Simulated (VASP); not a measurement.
Output of a VASP run:

OSZICAR:
```
       N       E                     dE             d eps       ncg     rms          rms(c)
DAV:   1     0.813937305147E+02    0.81394E+02   -0.57446E+03  1104   0.924E+02
DAV:   2    -0.715634521566E+00   -0.82109E+02   -0.77033E+02  1360   0.221E+02
DAV:   3    -0.541082401965E+01   -0.46952E+01   -0.46791E+01  1444   0.510E+01
DAV:   4    -0.563583636890E+01   -0.22501E+00   -0.22484E+00  2000   0.999E+00
DAV:   5    -0.563669029700E+01   -0.85393E-03   -0.85391E-03  1440   0.667E-01    0.306E+00
DAV:   6    -0.555216173793E+01    0.84529E-01   -0.12308E-01  1356   0.220E+00    0.221E+00
DAV:   7    -0.554760225277E+01    0.45595E-02   -0.13526E-01  1380   0.207E+00    0.809E-01
DAV:   8    -0.555300548954E+01   -0.54032E-02   -0.14813E-02  1456   0.880E-01    0.108E-01
DAV:   9    -0.555347451384E+01   -0.46902E-03   -0.92198E-04  1420   0.197E-01    0.674E-02
DAV:  10    -0.555369162628E+01   -0.21711E-03   -0.21488E-04  1364   0.102E-01    0.203E-02
DAV:  11    -0.555370676804E+01   -0.15142E-04   -0.34102E-05  1384   0.356E-02    0.117E-02
DAV:  12    -0.555370790498E+01   -0.11369E-05   -0.46460E-06  1372   0.170E-02    0.112E-02
DAV:  13    -0.555370827714E+01   -0.37215E-06   -0.95471E-07  1080   0.624E-03
   1 F= -.55537083E+01 E0= -.55537083E+01  d E =-.373050E-12
```

File OUTCAR:
```
------------------------ aborting loop because EDIFF is reached ----------------------------------------
  FORCE on cell =-STRESS in cart. coord.  units (eV):
  Direction    XX          YY          ZZ          XY          YZ          ZX
  --------------------------------------------------------------------------------------
  Total        0.0216147      0.4971271      0.3923020      0.0000000      0.0000000      0.0000000
  in kB        0.3895493      8.9594328      7.0702297      0.0000000      0.0000000      0.0000000
  external PRESSURE =       5.4730706 kB  Pullay stress =       0.0000000 kB
  volume of cell :       88.90
      direct lattice vectors                 reciprocal lattice vectors
     0.000000000  3.493480000  3.516281000    -0.138179720  0.143123762  0.142195689
     3.618476000  0.000000000  3.516281000     0.138179720 -0.143123762  0.142195689
     3.618476000  3.493480000  0.000000000     0.138179720  0.143123762 -0.142195689
  FREE ENERGIE OF THE ION-ELECTRON SYSTEM (eV)
  ---------------------------------------------------
  free  energy   TOTEN  =        -5.5537082771 eV

  energy  without entropy=       -5.5537082771  energy(sigma->0) =       -5.55370828
```
(Selected blocks of OUTCAR.)

POSCAR:
```
KI
1
    0.0000000000     3.4934800000     3.5162810000
    3.6184760000     0.0000000000     3.5162810000
    3.6184760000     3.4934800000     0.0000000000
K I
1 1
Direct
  0.0000000000   0.0000000000   0.0000000000
  0.4959000000   0.5041000000   0.5041000000
```

Q: Write an INCAR and KPOINTS that could have produced this output.

A: Several could match; the one computed here: the input of the run itself, PBE GGA, plane waves, VASP's PBE PAW potentials (set 64).

INCAR:
```
SYSTEM=KI
PREC=Accurate; ENCUT=400; LREAL=F
LASPH=T
EDIFF=1E-6; NELM=100; ALGO=Normal
LMAXMIX=4
ISMEAR=0; SIGMA=0.05
GGA=PE
ISIF=2
LWAVE=F; LCHARG=F
```

File KPOINTS:
```
Automatic mesh
0
Gamma
6 6 6
0 0 0
```

POTCAR, in this order: K_sv I (PBE.64 set). Program: vasp_std.

The compound is KI in the rock salt structure. The cell was not relaxed at this level, atoms are displaced from their ideal sites.
